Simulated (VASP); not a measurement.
# Ti2O3 (I4/mmm) in VASP: single point with PBE

Aim: the single point of Ti2O3 with PBE.

All numbers are computed with VASP 6.6.1; they aren't measurements. Logs are shortened: lines on timing, memory, paths and dates and some standing lists are left out, and cuts for length are marked.

## (1) The cell of the first run

Symmetry: I4/mmm, No. 139, tetragonal system. Conventional cell: a = 3.895 Å, b = 3.895 Å, c = 9.674 Å, α = 90.00°, β = 90.00°, γ = 90.00°. Within 2.4 Å of Ti (site symmetry 4mm) lie 5 O at 1.82 to 2.04 Å. O (site symmetry -4m2) has 4 Ti at 2.04 Å and 4 O at 2.75 Å within 2.8 Å. O (site symmetry 4/mmm) has 2 Ti at 1.82 Å within 2.4 Å.

The cell was generated, and may not be a known phase.

## (2) Single point, PBE

Contents of INCAR:

```
SYSTEM = Ti2O3
  ALGO = Fast
  EDIFF = 1E-6
  ENCUT = 520
  GGA = PE
  ISIF = 2
  ISMEAR = 0
  LASPH = .TRUE.
  LCHARG = .TRUE.
  LELF = .TRUE.
  LREAL = .FALSE.
  LVHAR = .TRUE.
  LWAVE = .FALSE.
  NBANDS = 29
  NELM = 100
  PREC = Accurate
  SIGMA = 0.1
```

Contents of KPOINTS:

```
k-points
0
G
  14 14 14
  0 0 0
```

Contents of POSCAR:

```
Ti2O3
1.0
   -1.9472517268      1.9472517268      4.8367596670
    1.9472517268     -1.9472517268      4.8367596670
    1.9472517268      1.9472517268     -4.8367596670
Ti O
2 3
Direct
    0.1883059041      0.1883059041      0.0000000000
    0.8116940959      0.8116940959      0.0000000000
    0.2500000000      0.7500000000      0.5000000000
    0.7500000000      0.2500000000      0.5000000000
    0.0000000000      0.0000000000      0.0000000000
```

Potentials or basis: VASP PAW PBE potentials, release 64 (Ti_sv, O).

Started as:

```
$ cat potpaw_PBE.64/Ti_sv/POTCAR potpaw_PBE.64/O/POTCAR > POTCAR
$ mpirun -np 1 vasp_std > vasp.out
```

OUTCAR:

```text
SYSTEM = Ti2O3
   EDIFF = 1E-6
   ENCUT = 520
   GGA = PE
   ISIF = 2
   ISMEAR = 0
   LASPH = .TRUE.
   LREAL = .FALSE.
   NELM = 100
   PREC = Accurate

 ion  position               nearest neighbor table
   1  0.188  0.188  0.000-   5 1.82   3 2.04   4 2.04   3 2.04   4 2.04
   2  0.812  0.812  0.000-   5 1.82   4 2.04   3 2.04   4 2.04   3 2.04
   3  0.250  0.750  0.500-   2 2.04   1 2.04   2 2.04   1 2.04
   4  0.750  0.250  0.500-   2 2.04   1 2.04   2 2.04   1 2.04
   5  0.000  0.000  0.000-   1 1.82   2 1.82

  LATTYP: Found a body centered tetragonal cell.
 ALAT       =     3.8945034536
 C/A-ratio  =     2.4838902955

  Lattice vectors:

 A1 = (  -1.9472517268,   1.9472517268,   4.8367596670)
 A2 = (   1.9472517268,  -1.9472517268,   4.8367596670)
 A3 = (   1.9472517268,   1.9472517268,  -4.8367596670)

Analysis of symmetry for initial positions (statically):
=====================================================================
 Subroutine PRICEL returns:
 Original cell was already a primitive cell.

 Routine SETGRP: Setting up the symmetry group for a
 body centered tetragonal supercell.

 Subroutine GETGRP returns: Found 16 space group operations
 (whereof 16 operations were pure point group operations)
 out of a pool of 16 trial point group operations.

The static configuration has the point symmetry D_4h.

Analysis of symmetry for dynamics (positions and initial velocities):
=====================================================================
 Subroutine PRICEL returns:
 Original cell was already a primitive cell.

 Routine SETGRP: Setting up the symmetry group for a
 body centered tetragonal supercell.

 Subroutine GETGRP returns: Found 16 space group operations
 (whereof 16 operations were pure point group operations)
 out of a pool of 16 trial point group operations.

The dynamic configuration has the point symmetry D_4h.

 Subroutine INISYM returns: Found 16 space group operations
 (whereof 16 operations are pure point group operations),
 and found     1 'primitive' translations

----------------------------------------------------------------------------------------

                                     Primitive cell

  volume of cell :      73.3599

  direct lattice vectors                    reciprocal lattice vectors
    -1.947251727  1.947251727  4.836759667     0.000000000  0.256772144  0.103374994
     1.947251727 -1.947251727  4.836759667     0.256772144  0.000000000  0.103374994
     1.947251727  1.947251727 -4.836759667     0.256772144  0.256772144  0.000000000

  length of vectors
     5.565772422  5.565772422  5.565772422     0.276800150  0.276800150  0.363130648

  position of ions in fractional coordinates (direct lattice)
     0.188305904  0.188305904  0.000000000
     0.811694096  0.811694096  0.000000000
     0.250000000  0.750000000  0.500000000
     0.750000000  0.250000000  0.500000000
     0.000000000  0.000000000  0.000000000

  ion indices of the primitive-cell ions
   primitive index   ion index
                 1           1
                 2           2
                 3           3
                 4           4
                 5           5

----------------------------------------------------------------------------------------

 KPOINTS: k-points

Automatic generation of k-mesh.
 Grid dimensions read from file:
 generate k-points for:   14   14   14

 Generating k-lattice:

  Cartesian coordinates                     Fractional coordinates (reciprocal lattice)
     0.000000000  0.018340867  0.007383928     0.071428571  0.000000000  0.000000000
     0.018340867  0.000000000  0.007383928     0.000000000  0.071428571  0.000000000
     0.018340867  0.018340867  0.000000000     0.000000000  0.000000000  0.071428571

  Length of vectors
     0.019771439  0.019771439  0.025937903

  Shift w.r.t. Gamma in fractional coordinates (k-lattice)
     0.000000000  0.000000000  0.000000000

 Subroutine IBZKPT returns following result:
 ===========================================

 Found    244 irreducible k-points:

 Following reciprocal coordinates:
            Coordinates               Weight
  0.000000  0.000000  0.000000      1.000000
  0.071429 -0.000000  0.000000      8.000000
  0.142857 -0.000000  0.000000      8.000000
  0.214286 -0.000000  0.000000      8.000000
  0.285714 -0.000000  0.000000      8.000000
  0.357143 -0.000000  0.000000      8.000000
[... 16 lines left out ...]
  0.214286  0.142857  0.000000     16.000000
  0.285714  0.142857  0.000000     16.000000
 [... further k-points ...]
   k-points           NKPTS =    244   k-points in BZ     NKDIM =    244   number of bands    NBANDS=     29
   number of dos      NEDOS =    301   number of ions     NIONS =      5
   total plane-waves  NPLWV =  74088
   dimension x,y,z NGX =    42 NGY =   42 NGZ =   42
   dimension x,y,z NGXF=    84 NGYF=   84 NGZF=   84
   ions per type =               2   3
   NGX,Y,Z   is equivalent  to a cutoff of  12.55, 12.55, 12.55 a.u.
   NGXF,Y,Z  is equivalent  to a cutoff of  25.09, 25.09, 25.09 a.u.
 SYSTEM =  Ti2O3
   PREC   = accura    normal or accurate (medium, high low for compatibility)
   ISTART =      0    job   : 0-new  1-cont  2-samecut
   ICHARG =      2    charge: 1-file 2-atom 10-const
   ISPIN  =      1    spin polarized calculation?
   LNONCOLLINEAR =      F non collinear calculations
   LSORBIT =      F    spin-orbit coupling
   LASPH  =      T    aspherical Exc in radial PAW
   ENCUT  =  520.0 eV  38.22 Ry    6.18 a.u.  10.35 10.35 10.35*2*pi/ulx,y,z
   NELM   =    100;   NELMIN=  2; NELMDL= -5     # of ELM steps
   EDIFF  = 0.1E-05   stopping-criterion for ELM
   LREAL  =      F    real-space projection
   EDIFFG = 0.1E-04   stopping-criterion for IOM
   NSW    =      0    number of steps for IOM
   IBRION =     -1    ionic relax: 0-MD 1-quasi-New 2-CG
   NFREE  =      0    steps in history (QN), initial steepest desc. (CG)
   ISIF   =      2    stress and relaxation
   ISYM   =      2    0-nonsym 1-usesym 2-fastsym
   POTIM  = 0.5000    time-step for ionic-motion
   TEBEG  =    0.0;   TEEND  =   0.0 temperature during run
   PSTRESS=    0.0 pullay stress
   NELECT =      42.0000    total number of electrons
   NUPDOWN=      -1.0000    fix difference up-down
   EMIN   =  10.00;   EMAX   =-10.00  energy-range for DOS
   EFERMI =   0.00;   METHOD = LEGACY
   ISMEAR =     0;   SIGMA  =   0.10  broadening in eV -4-tet -1-fermi 0-gaus
   EFERMI_NEDOS =   21; number of points for ismear=-14 and -15
   IALGO  =     68    algorithm
   IMIX   =      4    mixing-type and parameters
     AMIX     =   0.40;   BMIX     =  1.00
     AMIX_MAG =   1.60;   BMIX_MAG =  1.00
  volume/ion in A,a.u.               =      14.67        99.01
  Fermi-wavevector in a.u.,A,eV,Ry     =   1.359372  2.568841 25.142105  1.847893
  Thomas-Fermi vector in A             =   2.486126
   LORBIT       =      0    0 simple, 1 ext, 2 COOP (PROOUT), +10 PAW based schemes
   GGA     = PE    functional components
   LHFCALC =     F    Hartree Fock is set to
   AEXX    =    0.0000 exact exchange contribution
   IVDW    =     0    specifies the selected vdW correction
   LEPSILON=     F    determine dielectric tensor
   LRPA    =     F    only Hartree local field effects (RPA)
 non-spin polarized calculation
 RMM-DIIS sequential band-by-band and
 Gauss-broadening in eV      SIGMA  =   0.10
  energy-cutoff  :      520.00
  volume of cell :       73.36
 maximum number of plane-waves:      1997
 NGX is ok and might be reduce to    42
   NGX = 21   NGY = 21   NGZ = 21

 number of electron      41.9999995 magnetization

 Free energy of the ion-electron system (eV)
  ---------------------------------------------------
  ext. energy  EPLUGINS =         0.00000000
  ---------------------------------------------------
  free energy    TOTEN  =       -44.20885243 eV

  energy without entropy =      -44.18085853  energy(sigma->0) =      -44.19485548

 E-fermi :   5.8131     XC(G=0):  -9.4107

 val. band max:        5.8130573234   @ k =   0.3571   0.1429   0.1429
 cond. band min:       5.8145455889   @ k =   0.4286   0.3571   0.0714
 fundamental gap:      0.0014882655
 Fermi energy:         5.8131291355

 k-point     1 :       0.0000    0.0000    0.0000
  band No.  band energies     occupation
      1     -52.7607      2.00000
      2     -52.6908      2.00000
      3     -29.3550      2.00000
      4     -29.1919      2.00000
      5     -29.0651      2.00000
      6     -29.0651      2.00000
[... 21 lines left out ...]
     28       7.6477      0.00000
     29       8.6962      0.00000

 k-point     2 :       0.0714   -0.0000    0.0000
  band No.  band energies     occupation
      1     -52.7597      2.00000
      2     -52.6916      2.00000
      3     -29.3547      2.00000
      4     -29.1965      2.00000
      5     -29.0624      2.00000
      6     -29.0623      2.00000
[... 21 lines left out ...]
     28       8.1245      0.00000
     29       8.8016      0.00000

 k-point     3 :       0.1429   -0.0000    0.0000
  band No.  band energies     occupation
      1     -52.7569      2.00000
      2     -52.6940      2.00000
      3     -29.3539      2.00000
      4     -29.2087      2.00000
      5     -29.0552      2.00000
      6     -29.0538      2.00000
[... 21 lines left out ...]
     28       7.7130      0.00000
     29       8.6321      0.00000

 k-point     4 :       0.2143   -0.0000    0.0000
  band No.  band energies     occupation
      1     -52.7525      2.00000
      2     -52.6978      2.00000
      3     -29.3526      2.00000
      4     -29.2252      2.00000
      5     -29.0451      2.00000
      6     -29.0402      2.00000
[... 597 lines left out ...]
     28       7.8681      0.00000
     29       8.4951      0.00000

 k-point    23 :       0.2143    0.1429    0.0000
  band No.  band energies     occupation
      1     -52.7492      2.00000
      2     -52.7005      2.00000
      3     -29.3460      2.00000
      4     -29.2292      2.00000
      5     -29.1070      2.00000
      6     -28.9799      2.00000
[... 21 lines left out ...]
     28       7.9355      0.00000
     29       8.3607      0.00000

 k-point    24 :       0.2857    0.1429    0.0000
  band No.  band energies     occupation
      1     -52.7438      2.00000
      2     -52.7052      2.00000
      3     -29.3432      2.00000
      4     -29.2437      2.00000
      5     -29.1073      2.00000
      6     -28.9703      2.00000
[... 21 lines left out ...]
     28       8.0155      0.00000
     29       8.5618      0.00000

 [... further k-points ...]

------------------------ aborting loop because EDIFF is reached ----------------------------------------

  FORCE on cell =-STRESS in cart. coord.  units (eV):
  Direction    XX          YY          ZZ          XY          YZ          ZX
  --------------------------------------------------------------------------------------
  -------------------------------------------------------------------------------------
  Total        0.1715284      0.1715284      0.3005564      0.0000000     -0.0000000      0.0000000
  in kB        3.7461733      3.7461733      6.5641398      0.0000000     -0.0000000      0.0000000
  external PRESSURE =       4.6854954 kB  Pullay stress =       0.0000000 kB

 VOLUME and BASIS-vectors are now :
 -----------------------------------------------------------------------------
  energy-cutoff  :      520.00
  volume of cell :       73.36
      direct lattice vectors                 reciprocal lattice vectors
    -1.947251727  1.947251727  4.836759667     0.000000000  0.256772144  0.103374994
     1.947251727 -1.947251727  4.836759667     0.256772144  0.000000000  0.103374994
     1.947251727  1.947251727 -4.836759667     0.256772144  0.256772144  0.000000000

 POSITION                                       TOTAL-FORCE (eV/Angst)
 -----------------------------------------------------------------------------------
      0.00000      0.00000      1.82158         0.000000      0.000000      0.042557
      0.00000      0.00000      7.85194         0.000000      0.000000     -0.042557
      1.94725      0.00000      2.41838        -0.000000     -0.000000     -0.000000
      0.00000      1.94725      2.41838        -0.000000     -0.000000     -0.000000
      0.00000      0.00000      0.00000        -0.000000     -0.000000     -0.000000
 -----------------------------------------------------------------------------------
    total drift:                               -0.000000     -0.000000     -0.000000

  FREE ENERGIE OF THE ION-ELECTRON SYSTEM (eV)
  ---------------------------------------------------
  free  energy   TOTEN  =       -44.2088524315 eV

  energy  without entropy=      -44.1808585349  energy(sigma->0) =      -44.19485548
```

It took 30 min on 1 thread of Intel Xeon 6975P-C (Granite Rapids), shared host; peak memory 0.57 GiB.

What came out:

```
Free energy            : -44.2089 eV
Pressure               : 0.5 GPa
Largest force          : 0.043 eV/Å
Band gap on the k mesh : zero (bands 21 and 22 overlap by 0.42 eV)
```

Forces on the atoms (eV/Å):
```
Ti   0.000  0.000  0.043
Ti   0.000  0.000 -0.043
O    0.000  0.000  0.000
O    0.000  0.000  0.000
O    0.000  0.000  0.000
```

Stress tensor (GPa, compression positive):
```
0.37 0.00 0.00
0.00 0.37 0.00
0.00 0.00 0.66
```

Caveat: semilocal functionals often make such compounds metallic where correlation or magnetic order opens a gap, which also shifts bond lengths.
